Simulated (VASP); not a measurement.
Here is the system:

```
CELL_PARAMETERS angstrom
      0.00000     2.84158     2.84158
      2.84158     0.00000     2.84158
      2.84158     2.84158     0.00000
ATOMIC_POSITIONS crystal
  Li 0.25000 0.25000 0.25000
  Li 0.75000 0.75000 0.75000
  S  0.00000 0.00000 0.00000
```

Level of theory: r2SCAN meta-GGA, VASP's PBE PAW potentials (set 64) (plane waves; VASP 6.6.1). Run with 520 eV cut-off, 9×9×9 Γ-centred mesh, Gaussian smearing of 0.010 eV, potentials Li_sv S.

Task: Give the direction-averaged independent-particle dielectric function (no local fields, no excitons; a broadening of 0.1 eV leaves a tail below the gap, and fine structure carries the noise of the k-mesh).

Result: 
| ħω (eV) | ε₁ | ε₂ |
|---|---|---|
| 0.00 | 3.90 | 0.00 |
| 0.40 | 3.90 | 0.00 |
| 0.80 | 3.93 | 0.00 |
| 1.20 | 3.97 | 0.00 |
| 1.60 | 4.03 | 0.00 |
| 2.00 | 4.11 | 0.00 |
| 2.50 | 4.25 | 0.00 |
| 2.90 | 4.39 | 0.00 |
| 3.30 | 4.58 | 0.00 |
| 3.70 | 4.83 | 0.00 |
| 4.10 | 5.16 | 0.00 |
| 4.60 | 5.81 | 0.00 |
| 5.00 | 6.71 | 0.17 |
| 5.40 | 7.95 | 2.02 |
| 5.80 | 7.99 | 6.45 |
| 6.20 | 8.00 | 6.47 |
| 6.70 | 5.71 | 9.17 |
| 7.10 | 5.46 | 8.22 |
| 7.50 | 4.10 | 5.83 |
| 7.90 | 1.29 | 3.23 |
| 8.30 | -3.53 | 4.71 |
| 8.80 | -1.23 | 1.02 |
| 9.20 | 0.39 | 2.50 |
| 9.60 | -0.70 | 4.10 |
| 10.00 | -3.04 | 6.33 |
| 10.40 | -2.13 | 1.63 |
| 10.90 | -1.18 | 2.56 |
| 11.30 | -1.53 | 1.38 |
| 11.70 | -1.08 | 1.44 |
| 12.10 | -0.97 | 1.77 |
| 12.50 | -1.18 | 1.07 |
| 13.00 | -0.96 | 1.04 |
ε₂ peaks at 6.3 eV (height 8.1), 6.7 eV (height 9.2), 7.6 eV (height 14.9), 8.2 eV (height 18.2), 9.5 eV (height 8.3); ε₁(0) averages 3.90, so the electronic refractive index below the gap tends to √3.90 = 1.97.

The compound is Li2S in the antifluorite structure. It was relaxed first.
